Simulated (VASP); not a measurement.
# TiMo (I4/mmm) in VASP: single point with PBE

Aim: the single point of TiMo with PBE.

Everything below comes from runs of VASP 6.6.1. Logs are shortened: lines on timing, memory, paths and dates and some standing lists are left out, and cuts for length are marked.

## (1) The cell of the first run

The structure is tetragonal, space group I4/mmm (No. 139). The conventional cell has a = 3.671 Å, b = 3.671 Å, c = 5.181 Å, α = 90.00°, β = 90.00°, γ = 90.00°. Ti (site symmetry 4/mmm) has 6 Mo at 2.59 to 2.60 Å within 3.4 Å. Mo (site symmetry 4/mmm) has 6 Ti at 2.59 to 2.60 Å within 3.4 Å.

The cell was generated, and may not be a known phase.

## (2) Single point, PBE

INCAR reads:

```
SYSTEM = TiMo
  PREC = Accurate
  ENCUT = 500
  EDIFF = 1E-6
  ISMEAR = 0
  SIGMA = 0.1
  LREAL = .False.
  LASPH = .True.
  NELM = 120
  ALGO = Normal
  ISIF = 2
  LWAVE = .False.
  LCHARG = .False.
  GGA = PE
  NBANDS = 20
  GGA_COMPAT = .False.
```

KPOINTS reads:

```
regular mesh
0
Gamma
  6 6 6
  0 0 0
```

POSCAR reads:

```
TiMo
1.0
   -1.8357089570      1.8357089570      2.5903055099
    1.8357089570     -1.8357089570      2.5903055099
    1.8357089570      1.8357089570     -2.5903055099
Ti Mo
1 1
Direct
    0.5000000000      0.5000000000      0.0000000000
    0.0000000000      0.0000000000      0.0000000000
```

Potentials or basis: VASP PAW PBE potentials, release 64 (Ti_sv, Mo_sv).

Run with:

```bash
$ cat potpaw_PBE.64/Ti_sv/POTCAR potpaw_PBE.64/Mo_sv/POTCAR > POTCAR
$ mpirun -np 1 vasp_std > vasp.out
```

OUTCAR:

```text
SYSTEM = TiMo
   PREC = Accurate
   ENCUT = 500
   EDIFF = 1E-6
   ISMEAR = 0
   LREAL = .False.
   LASPH = .True.
   NELM = 120
   ISIF = 2
   GGA = PE

 ion  position               nearest neighbor table
   1  0.500  0.500  0.000-   2 2.59   2 2.59   2 2.60   2 2.60   2 2.60   2 2.60
   2  0.000  0.000  0.000-   1 2.59   1 2.59   1 2.60   1 2.60   1 2.60   1 2.60

  LATTYP: Found a body centered tetragonal cell.
 ALAT       =     3.6714179140
 C/A-ratio  =     1.4110654633

  Lattice vectors:

 A1 = (  -1.8357089570,   1.8357089570,   2.5903055099)
 A2 = (   1.8357089570,  -1.8357089570,   2.5903055099)
 A3 = (   1.8357089570,   1.8357089570,  -2.5903055099)

Analysis of symmetry for initial positions (statically):
=====================================================================
 Subroutine PRICEL returns:
 Original cell was already a primitive cell.

 Routine SETGRP: Setting up the symmetry group for a
 body centered tetragonal supercell.

 Subroutine GETGRP returns: Found 16 space group operations
 (whereof 16 operations were pure point group operations)
 out of a pool of 16 trial point group operations.

The static configuration has the point symmetry D_4h.

Analysis of symmetry for dynamics (positions and initial velocities):
=====================================================================
 Subroutine PRICEL returns:
 Original cell was already a primitive cell.

 Routine SETGRP: Setting up the symmetry group for a
 body centered tetragonal supercell.

 Subroutine GETGRP returns: Found 16 space group operations
 (whereof 16 operations were pure point group operations)
 out of a pool of 16 trial point group operations.

The dynamic configuration has the point symmetry D_4h.

 Subroutine INISYM returns: Found 16 space group operations
 (whereof 16 operations are pure point group operations),
 and found     1 'primitive' translations

----------------------------------------------------------------------------------------

                                     Primitive cell

  volume of cell :      34.9155

  direct lattice vectors                    reciprocal lattice vectors
    -1.835708957  1.835708957  2.590305510     0.000000000  0.272374332  0.193027424
     1.835708957 -1.835708957  2.590305510     0.272374332  0.000000000  0.193027424
     1.835708957  1.835708957 -2.590305510     0.272374332  0.272374332  0.000000000

  length of vectors
     3.667333825  3.667333825  3.667333825     0.333837330  0.333837330  0.385195474

  position of ions in fractional coordinates (direct lattice)
     0.500000000  0.500000000  0.000000000
     0.000000000  0.000000000  0.000000000

  ion indices of the primitive-cell ions
   primitive index   ion index
                 1           1
                 2           2

----------------------------------------------------------------------------------------

 KPOINTS: regular mesh

Automatic generation of k-mesh.
 Grid dimensions read from file:
 generate k-points for:    6    6    6

 Generating k-lattice:

  Cartesian coordinates                     Fractional coordinates (reciprocal lattice)
     0.000000000  0.045395722  0.032171237     0.166666667 -0.000000000  0.000000000
     0.045395722  0.000000000  0.032171237    -0.000000000  0.166666667  0.000000000
     0.045395722  0.045395722  0.000000000     0.000000000  0.000000000  0.166666667

  Length of vectors
     0.055639555  0.055639555  0.064199246

  Shift w.r.t. Gamma in fractional coordinates (k-lattice)
     0.000000000  0.000000000  0.000000000

 Subroutine IBZKPT returns following result:
 ===========================================

 Found     30 irreducible k-points:

 Following reciprocal coordinates:
            Coordinates               Weight
  0.000000  0.000000  0.000000      1.000000
  0.166667  0.000000  0.000000      8.000000
  0.333333  0.000000 -0.000000      8.000000
  0.500000  0.000000  0.000000      4.000000
  0.166667  0.166667 -0.000000      8.000000
  0.333333  0.166667  0.000000     16.000000
[... 16 lines left out ...]
 -0.333333 -0.333333  0.166667      8.000000
 -0.166667 -0.333333  0.166667      8.000000
 [... further k-points ...]
   k-points           NKPTS =     30   k-points in BZ     NKDIM =     30   number of bands    NBANDS=     20
   number of dos      NEDOS =    301   number of ions     NIONS =      2
   total plane-waves  NPLWV =  21952
   dimension x,y,z NGX =    28 NGY =   28 NGZ =   28
   dimension x,y,z NGXF=    56 NGYF=   56 NGZF=   56
   ions per type =               1   1
   NGX,Y,Z   is equivalent  to a cutoff of  12.69, 12.69, 12.69 a.u.
   NGXF,Y,Z  is equivalent  to a cutoff of  25.39, 25.39, 25.39 a.u.
 SYSTEM =  TiMo
   PREC   = accura    normal or accurate (medium, high low for compatibility)
   ISTART =      0    job   : 0-new  1-cont  2-samecut
   ICHARG =      2    charge: 1-file 2-atom 10-const
   ISPIN  =      1    spin polarized calculation?
   LNONCOLLINEAR =      F non collinear calculations
   LSORBIT =      F    spin-orbit coupling
   LASPH  =      T    aspherical Exc in radial PAW
   ENCUT  =  500.0 eV  36.75 Ry    6.06 a.u.   6.69  6.69  6.69*2*pi/ulx,y,z
   NELM   =    120;   NELMIN=  2; NELMDL= -5     # of ELM steps
   EDIFF  = 0.1E-05   stopping-criterion for ELM
   LREAL  =      F    real-space projection
   EDIFFG = 0.1E-04   stopping-criterion for IOM
   NSW    =      0    number of steps for IOM
   IBRION =     -1    ionic relax: 0-MD 1-quasi-New 2-CG
   NFREE  =      0    steps in history (QN), initial steepest desc. (CG)
   ISIF   =      2    stress and relaxation
   ISYM   =      2    0-nonsym 1-usesym 2-fastsym
   POTIM  = 0.5000    time-step for ionic-motion
   TEBEG  =    0.0;   TEEND  =   0.0 temperature during run
   PSTRESS=    0.0 pullay stress
   NELECT =      26.0000    total number of electrons
   NUPDOWN=      -1.0000    fix difference up-down
   EMIN   =  10.00;   EMAX   =-10.00  energy-range for DOS
   EFERMI =   0.00;   METHOD = LEGACY
   ISMEAR =     0;   SIGMA  =   0.10  broadening in eV -4-tet -1-fermi 0-gaus
   EFERMI_NEDOS =   21; number of points for ismear=-14 and -15
   IALGO  =     38    algorithm
   IMIX   =      4    mixing-type and parameters
     AMIX     =   0.40;   BMIX     =  1.00
     AMIX_MAG =   1.60;   BMIX_MAG =  1.00
  volume/ion in A,a.u.               =      17.46       117.81
  Fermi-wavevector in a.u.,A,eV,Ry     =   1.483860  2.804090 29.957878  2.201842
  Thomas-Fermi vector in A             =   2.597469
   LORBIT       =      0    0 simple, 1 ext, 2 COOP (PROOUT), +10 PAW based schemes
   GGA     = PE    functional components
   LHFCALC =     F    Hartree Fock is set to
   AEXX    =    0.0000 exact exchange contribution
   IVDW    =     0    specifies the selected vdW correction
   LEPSILON=     F    determine dielectric tensor
   LRPA    =     F    only Hartree local field effects (RPA)
 non-spin polarized calculation
 Gauss-broadening in eV      SIGMA  =   0.10
  energy-cutoff  :      500.00
  volume of cell :       34.92
 maximum number of plane-waves:       909
   NGX = 13   NGY = 13   NGZ = 13

 number of electron      26.0000005 magnetization

 Free energy of the ion-electron system (eV)
  ---------------------------------------------------
  ext. energy  EPLUGINS =         0.00000000
  ---------------------------------------------------
  free energy    TOTEN  =       -17.12766264 eV

  energy without entropy =      -17.11128880  energy(sigma->0) =      -17.11947572

 E-fermi :   9.3213     XC(G=0): -12.0049

 val. band max:        9.2938879603   @ k =   0.1667   0.1667   0.1667
 cond. band min:       9.3711526898   @ k =   0.5000   0.5000   0.0000
 fundamental gap:      0.0772647295
 Fermi energy:         9.3213447248

 k-point     1 :       0.0000    0.0000    0.0000
  band No.  band energies     occupation
      1     -51.0846      2.00000
      2     -47.2413      2.00000
      3     -25.2904      2.00000
      4     -25.2843      2.00000
      5     -25.2843      2.00000
      6     -23.4101      2.00000
[... 12 lines left out ...]
     19      15.1015      0.00000
     20      17.7946      0.00000

 k-point     2 :       0.1667    0.0000    0.0000
  band No.  band energies     occupation
      1     -51.0796      2.00000
      2     -47.2451      2.00000
      3     -25.2834      2.00000
      4     -25.2691      2.00000
      5     -25.2663      2.00000
      6     -23.4536      2.00000
[... 12 lines left out ...]
     19      14.0475      0.00000
     20      18.5323      0.00000

 k-point     3 :       0.3333    0.0000   -0.0000
  band No.  band energies     occupation
      1     -51.0694      2.00000
      2     -47.2527      2.00000
      3     -25.2758      2.00000
      4     -25.2295      2.00000
      5     -25.2283      2.00000
      6     -23.5425      2.00000
[... 12 lines left out ...]
     19      12.0809      0.00000
     20      15.2475      0.00000

 k-point     4 :       0.5000    0.0000    0.0000
  band No.  band energies     occupation
      1     -51.0643      2.00000
      2     -47.2565      2.00000
      3     -25.2719      2.00000
      4     -25.2084      2.00000
      5     -25.2081      2.00000
      6     -23.5868      2.00000
[... 12 lines left out ...]
     19      12.2920      0.00000
     20      12.4345      0.00000

 k-point     5 :       0.1667    0.1667   -0.0000
  band No.  band energies     occupation
      1     -51.0731      2.00000
      2     -47.2495      2.00000
      3     -25.3364      2.00000
      4     -25.2479      2.00000
      5     -25.2166      2.00000
      6     -23.5377      2.00000
[... 12 lines left out ...]
     19      13.3125      0.00000
     20      18.4574      0.00000
[... 353 lines left out ...]
      6     -23.5572      2.00000
[... 12 lines left out ...]
     19      13.2638      0.00000
     20      13.3122      0.00000

 k-point    22 :      -0.1667    0.5000    0.1667
  band No.  band energies     occupation
      1     -51.0638      2.00000
      2     -47.2549      2.00000
      3     -25.3252      2.00000
      4     -25.2761      2.00000
      5     -25.2569      2.00000
      6     -23.5208      2.00000
[... 12 lines left out ...]
     19      12.4050      0.00000
     20      13.4399      0.00000

 k-point    23 :      -0.3333   -0.3333    0.1667
  band No.  band energies     occupation
      1     -51.0646      2.00000
      2     -47.2528      2.00000
      3     -25.3927      2.00000
      4     -25.3361      2.00000
      5     -25.2525      2.00000
      6     -23.5147      2.00000
[... 12 lines left out ...]
     19      12.8752      0.00000
     20      16.1549      0.00000

 k-point    24 :      -0.1667   -0.3333    0.1667
  band No.  band energies     occupation
      1     -51.0702      2.00000
      2     -47.2506      2.00000
      3     -25.3184      2.00000
      4     -25.3056      2.00000
      5     -25.2389      2.00000
      6     -23.5546      2.00000
[... 12 lines left out ...]
     19      13.8329      0.00000
     20      16.8997      0.00000

 [... further k-points ...]

------------------------ aborting loop because EDIFF is reached ----------------------------------------

  FORCE on cell =-STRESS in cart. coord.  units (eV):
  Direction    XX          YY          ZZ          XY          YZ          ZX
  --------------------------------------------------------------------------------------
  -------------------------------------------------------------------------------------
  Total       -0.0441368     -0.0441368      0.0476974      0.0000000      0.0000000      0.0000000
  in kB       -2.0253154     -2.0253154      2.1887021      0.0000000      0.0000000      0.0000000
  external PRESSURE =      -0.6206429 kB  Pullay stress =       0.0000000 kB

 VOLUME and BASIS-vectors are now :
 -----------------------------------------------------------------------------
  energy-cutoff  :      500.00
  volume of cell :       34.92
      direct lattice vectors                 reciprocal lattice vectors
    -1.835708957  1.835708957  2.590305510     0.000000000  0.272374332  0.193027424
     1.835708957 -1.835708957  2.590305510     0.272374332  0.000000000  0.193027424
     1.835708957  1.835708957 -2.590305510     0.272374332  0.272374332  0.000000000

 POSITION                                       TOTAL-FORCE (eV/Angst)
 -----------------------------------------------------------------------------------
      0.00000      0.00000      2.59031        -0.000000     -0.000000      0.000000
      0.00000      0.00000      0.00000         0.000000      0.000000      0.000000
 -----------------------------------------------------------------------------------
    total drift:                                0.000000     -0.000000      0.000000

  FREE ENERGIE OF THE ION-ELECTRON SYSTEM (eV)
  ---------------------------------------------------
  free  energy   TOTEN  =       -17.1276626384 eV

  energy  without entropy=      -17.1112887981  energy(sigma->0) =      -17.11947572
```

It took 24 s on 1 thread of Intel Xeon 8481C, shared host; peak memory 0.16 GiB.

What came out:

```yaml
Free_energy: -17.1277 eV
Pressure: -0.1 GPa
Band_gap_on_the_k_mesh: zero (bands 13 and 14 overlap by 2.99 eV)
```

Stress tensor (GPa, compression positive):
```
-0.20  0.00  0.00
 0.00 -0.20  0.00
 0.00  0.00  0.22
```

Levels at points of the mesh, in eV from the Fermi level:
```csv
k point,band 9,band 10,band 11,band 12,band 13,band 14,band 15,band 16,band 17,band 18
"(0.00, 0.00, 0.00)",-6.07,-2.70,-2.69,-2.49,-2.49,-2.47,4.02,4.03,4.03,5.75
"(0.50, 0.00, 0.00)",-3.19,-2.14,-0.82,-0.81,0.53,0.54,0.95,0.95,1.77,1.78
"(0.50, 0.50, 0.00)",-4.09,-2.80,-1.86,-0.85,0.05,1.27,1.29,2.21,2.22,4.26
"(0.50, 0.50, 0.50)",-4.08,-2.79,-1.84,-0.87,0.07,1.27,1.27,2.23,2.23,4.25
```

The gap in the log of VASP goes by the Fermi energy; the results here count the filled bands.